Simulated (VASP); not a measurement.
Output of a VASP run:

File OSZICAR:
```
...
DAV:  32    -0.199048436113E+03   -0.81479E-03   -0.70356E-04  1116   0.161E-01    0.148E-01
DAV:  33    -0.199048503957E+03   -0.67844E-04   -0.70741E-05  1116   0.621E-02    0.385E-02
DAV:  34    -0.199048500862E+03    0.30951E-05   -0.18258E-05  1172   0.286E-02    0.275E-02
DAV:  35    -0.199048577553E+03   -0.76691E-04   -0.28498E-05  1116   0.424E-02    0.208E-02
DAV:  36    -0.199048569694E+03    0.78587E-05   -0.56595E-06  1130   0.181E-02    0.137E-02
DAV:  37    -0.199048589877E+03   -0.20183E-04   -0.99590E-06  1116   0.242E-02    0.977E-03
DAV:  38    -0.199048585736E+03    0.41412E-05   -0.48344E-06  1116   0.134E-02    0.142E-02
DAV:  39    -0.199048591713E+03   -0.59775E-05   -0.17513E-06   692   0.994E-03    0.390E-03
DAV:  40    -0.199048592510E+03   -0.79626E-06   -0.45195E-07   642   0.389E-03
   1 F= -.19904859E+03 E0= -.19904859E+03  d E =-.199049E+03
       N       E                     dE             d eps       ncg     rms          rms(c)
DAV:   1    -0.199050289838E+03   -0.16981E-02   -0.51820E-01  1116   0.360E+00    0.454E-01
DAV:   2    -0.199049144338E+03    0.11455E-02   -0.86417E-03  1123   0.716E-01    0.143E-01
DAV:   3    -0.199049254553E+03   -0.11021E-03   -0.85880E-04  1193   0.198E-01    0.121E-01
DAV:   4    -0.199048780627E+03    0.47393E-03   -0.57595E-04  1123   0.171E-01    0.429E-02
DAV:   5    -0.199049058855E+03   -0.27823E-03   -0.87626E-04  1116   0.221E-01    0.205E-02
DAV:   6    -0.199049350722E+03   -0.29187E-03   -0.25119E-04  1116   0.119E-01    0.131E-02
DAV:   7    -0.199049392451E+03   -0.41728E-04   -0.28403E-05  1144   0.422E-02    0.448E-03
DAV:   8    -0.199049400985E+03   -0.85342E-05   -0.80101E-06  1165   0.250E-02    0.176E-03
DAV:   9    -0.199049404405E+03   -0.34205E-05   -0.24003E-06   958   0.152E-02    0.108E-03
DAV:  10    -0.199049405330E+03   -0.92459E-06   -0.91061E-07   691   0.924E-03
   2 F= -.19904941E+03 E0= -.19904941E+03  d E =-.812820E-03
       N       E                     dE             d eps       ncg     rms          rms(c)
DAV:   1    -0.199049432839E+03   -0.28433E-04   -0.68448E-03  1116   0.412E-01    0.521E-02
DAV:   2    -0.199049416871E+03    0.15968E-04   -0.11421E-04  1123   0.816E-02    0.163E-02
DAV:   3    -0.199049418216E+03   -0.13453E-05   -0.11465E-05  1193   0.226E-02    0.137E-02
DAV:   4    -0.199049413161E+03    0.50548E-05   -0.77177E-06  1116   0.193E-02    0.487E-03
DAV:   5    -0.199049417220E+03   -0.40590E-05   -0.11712E-05  1116   0.246E-02    0.240E-03
DAV:   6    -0.199049421042E+03   -0.38219E-05   -0.32494E-06   972   0.130E-02    0.150E-03
DAV:   7    -0.199049421719E+03   -0.67720E-06   -0.25117E-07   558   0.373E-03
   3 F= -.19904942E+03 E0= -.19904942E+03  d E =-.829210E-03
       N       E                     dE             d eps       ncg     rms          rms(c)
DAV:   1    -0.199049503729E+03   -0.82687E-04   -0.76943E-03  1116   0.440E-01    0.752E-02
DAV:   2    -0.199049511546E+03   -0.78162E-05   -0.22469E-04  1144   0.861E-02    0.205E-02
DAV:   3    -0.199049514913E+03   -0.33672E-05   -0.13439E-05  1221   0.250E-02    0.143E-02
DAV:   4    -0.199049511541E+03    0.33722E-05   -0.76706E-06  1144   0.185E-02    0.374E-03
DAV:   5    -0.199049513632E+03   -0.20914E-05   -0.59114E-06  1091   0.180E-02    0.233E-03
DAV:   6    -0.199049515000E+03   -0.13676E-05   -0.13480E-06   684   0.862E-03    0.161E-03
DAV:   7    -0.199049514996E+03    0.30800E-08   -0.34713E-07   600   0.416E-03
   4 F= -.19904951E+03 E0= -.19904951E+03  d E =-.932772E-04
```

### OUTCAR
```
------------------------ aborting loop because EDIFF is reached ----------------------------------------
  FORCE on cell =-STRESS in cart. coord.  units (eV):
  Direction    XX          YY          ZZ          XY          YZ          ZX
  --------------------------------------------------------------------------------------
  Total        0.0240767      0.0071071      0.0563706      0.0000000      0.0000000      0.0000000
  in kB        0.1493756      0.0440937      0.3497322      0.0000000      0.0000000      0.0000000
  external PRESSURE =       0.1810672 kB  Pullay stress =       0.0000000 kB
  volume of cell :      258.24
      direct lattice vectors                 reciprocal lattice vectors
     2.477977779 -3.722503733  0.000000000     0.201777435 -0.134318200  0.000000000
     2.477977779  3.722503733  0.000000000     0.201777435  0.134318200  0.000000000
     0.000000000  0.000000000 13.997977986     0.000000000  0.000000000  0.071438889
 POSITION                                       TOTAL-FORCE (eV/Angst)
 -----------------------------------------------------------------------------------
      2.47798     -1.15617      0.01491         0.000000     -0.002388     -0.008598
      2.47798      1.15617      7.01390         0.000000      0.002388     -0.008598
      2.47798     -0.77291      8.83390         0.000000      0.011942     -0.002710
      2.47798      0.77291      1.83491         0.000000     -0.011942     -0.002710
      2.47798      3.09107      5.19522         0.000000     -0.010592      0.011308
      2.47798     -3.09107     12.19421         0.000000      0.010592      0.011308
 -----------------------------------------------------------------------------------
    total drift:                               -0.000000     -0.000000      0.000315
  FREE ENERGIE OF THE ION-ELECTRON SYSTEM (eV)
  ---------------------------------------------------
  free  energy   TOTEN  =      -199.0495149964 eV

  energy  without entropy=     -199.0495149964  energy(sigma->0) =     -199.04951500

 reached required accuracy - stopping structural energy minimisation
```
(Selected blocks of OUTCAR.)

### POSCAR
```
HgI2
1
    2.4766349031    -3.7207957836     0.0000000000
    2.4766349031     3.7207957836     0.0000000000
    0.0000000000     0.0000000000    13.9790016196
Hg I
2 4
Direct
  0.6557592176   0.3442407824   0.0008476860
  0.3442407824   0.6557592176   0.5008476860
  0.6042017330   0.3957982670   0.6312277237
  0.3957982670   0.6042017330   0.1312277237
  0.0849502444   0.9150497556   0.3712145904
  0.9150497556   0.0849502444   0.8712145904
```

Task: Reconstruct the remaining input files.

Result: One answer among several that fit: the input of the run itself, r2SCAN meta-GGA, plane waves, VASP's PBE PAW potentials (set 64).

### KPOINTS
```
Automatic mesh
0
Gamma
5 5 2
0 0 0
```

### INCAR
```
SYSTEM = HgI2
PREC = Accurate; ENCUT = 400; LREAL = .FALSE.
LASPH = .TRUE.
EDIFF = 1E-6; NELM = 100; ALGO = Normal
LMAXMIX = 6; LMIXTAU = .TRUE.
ISMEAR = 0; SIGMA = 0.05
METAGGA = R2SCAN
IBRION = 2; NSW = 60; ISIF = 3
EDIFFG = -0.02
LWAVE = .FALSE.; LCHARG = .FALSE.
```

POTCAR, in this order: Hg I (PBE.64 set). Program: vasp_std.

The structure comes from a computed database's HgI2 entry (Cmc2_1); how it stands against other phases isn't given here. This run relaxes it. Symmetry was kept, so distortions that lower it aren't found. The start is the result of an earlier pass.
